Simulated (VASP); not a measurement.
Method: PBEsol GGA, VASP's PBE PAW potentials (set 64) (plane waves; VASP).

The input files of a VASP run:

**INCAR**
```
ALGO = Normal
EDIFF = 1E-7
ENCUT = 400
GGA = PS
ICHARG = 11
ISMEAR = 0
LASPH = .TRUE.
LCHARG = .FALSE.
LMAXMIX = 4
LORBIT = 11
LREAL = .FALSE.
LWAVE = .FALSE.
NELM = 100
PREC = Accurate
SIGMA = 0.05
SYSTEM = InGaAs2
```

KPOINTS:
```
k-points along high-symmetry lines
10
Line-mode
Reciprocal
  0.000000   0.000000   0.000000 ! GAMMA
  0.000000   0.500000   0.000000 ! X

  0.000000   0.500000   0.000000 ! X
  0.500000   0.500000   0.000000 ! M

  0.500000   0.500000   0.000000 ! M
  0.000000   0.000000   0.000000 ! GAMMA

  0.000000   0.000000   0.000000 ! GAMMA
  0.000000   0.000000   0.500000 ! Z

  0.000000   0.000000   0.500000 ! Z
  0.000000   0.500000   0.500000 ! R

  0.000000   0.500000   0.500000 ! R
  0.500000   0.500000   0.500000 ! A

  0.500000   0.500000   0.500000 ! A
  0.000000   0.000000   0.500000 ! Z

  0.000000   0.500000   0.000000 ! X
  0.000000   0.500000   0.500000 ! R

  0.500000   0.500000   0.000000 ! M
  0.500000   0.500000   0.500000 ! A
```

### POSCAR
```
InGaAs2
1
    4.1484615431     0.0000000000     0.0000000000
    0.0000000000     4.1484615431     0.0000000000
    0.0000000000     0.0000000000     5.8954580471
In Ga As
1 1 2
Direct
  0.0000000000   0.0000000000   0.5000000000
  0.5000000000   0.5000000000   0.0000000000
  0.5000000000   0.0000000000   0.7698837582
  0.0000000000   0.5000000000   0.2301162418
```

POTCAR, in this order: In_d Ga_d As (PBE.64 set). Program: vasp_std. Read from the step before: CHGCAR.

The resulting files:

### OSZICAR
```
       N       E                     dE             d eps       ncg     rms          rms(c)
DAV:   1     0.245048779992E+03    0.24505E+03   -0.15097E+04  3972   0.175E+03
DAV:   2     0.901699661805E+01   -0.23603E+03   -0.23164E+03  4230   0.408E+02
DAV:   3    -0.158600989324E+02   -0.24877E+02   -0.24268E+02  4668   0.132E+02
DAV:   4    -0.166985394761E+02   -0.83844E+00   -0.83387E+00  4732   0.266E+01
DAV:   5    -0.167253555125E+02   -0.26816E-01   -0.26784E-01  5488   0.422E+00
DAV:   6    -0.167262599412E+02   -0.90443E-03   -0.90436E-03  5494   0.672E-01
DAV:   7    -0.167262779819E+02   -0.18041E-04   -0.18040E-04  5592   0.953E-02
DAV:   8    -0.167262786491E+02   -0.66720E-06   -0.66709E-06  5696   0.161E-02
DAV:   9    -0.167262786609E+02   -0.11792E-07   -0.12157E-07  3532   0.224E-03
   1 F= -.16726279E+02 E0= -.16725034E+02  d E =-.248963E-02
```

OUTCAR:
```
 val. band max:        4.0698506887   @ k =   0.0000   0.0000   0.0000

 cond. band min:       4.3221970239   @ k =   0.0000   0.0000   0.0556



 k-point     1 :       0.0000    0.0000    0.0000
  band No.  band energies     occupation
      1     -10.8152      2.00000
      2     -10.7439      2.00000
      3     -10.7439      2.00000
      4     -10.7098      2.00000
      5     -10.6763      2.00000
      6     -10.3680      2.00000
      7     -10.2267      2.00000
      8     -10.2267      2.00000
      9     -10.1608      2.00000
     10     -10.1403      2.00000
     11      -8.2075      2.00000
     12      -5.9802      2.00000
     13      -2.2782      2.00000
     14       1.5050      2.00000
     15       1.5050      2.00000
     16       3.8950      2.00000
     17       3.8992      2.00000
     18       4.0699      1.19093
     19       4.0699      1.19093
     20       5.5329      0.00000
     21       5.8336      0.00000
     22       7.8329      0.00000

 k-point     2 :       0.0000    0.0556    0.0000
  band No.  band energies     occupation
      1     -10.8145      2.00000
      2     -10.7450      2.00000
      3     -10.7438      2.00000
      4     -10.7095      2.00000
      5     -10.6764      2.00000
      6     -10.3666      2.00000
      7     -10.2295      2.00000
      8     -10.2266      2.00000
      9     -10.1603      2.00000
     10     -10.1409      2.00000
     11      -8.1847      2.00000
     12      -5.9772      2.00000
     13      -2.2697      2.00000
     14       1.3847      2.00000
     15       1.5248      2.00000
     16       3.3509      2.00000
     17       3.8514      2.00000
     18       4.0588      1.42032
     19       4.5518      0.00000
     20       5.5947      0.00000
     21       5.9630      0.00000
     22       7.8156      0.00000

 k-point     3 :       0.0000    0.1111    0.0000
  band No.  band energies     occupation
      1     -10.8128      2.00000
      2     -10.7480      2.00000
...
```

The density is held fixed in this step, so its total energy and stress have no physical meaning. The band edges printed at the top of OUTCAR suggest a gap, but there is none here: the 36 electrons fill 18 bands, and bands 18 and 19 touch at Γ, where both are partly filled. PBEsol underestimates gaps, and InGaAs alloys are semiconductors in experiment, so this zero gap shouldn't be taken as the material's own. Unless said otherwise, spin-orbit coupling is left out, though it shifts the bands of the heavy elements here.

The structure comes from a computed database's InGaAs2 entry (P-4m2); how it stands against other phases isn't given here. It was relaxed first.
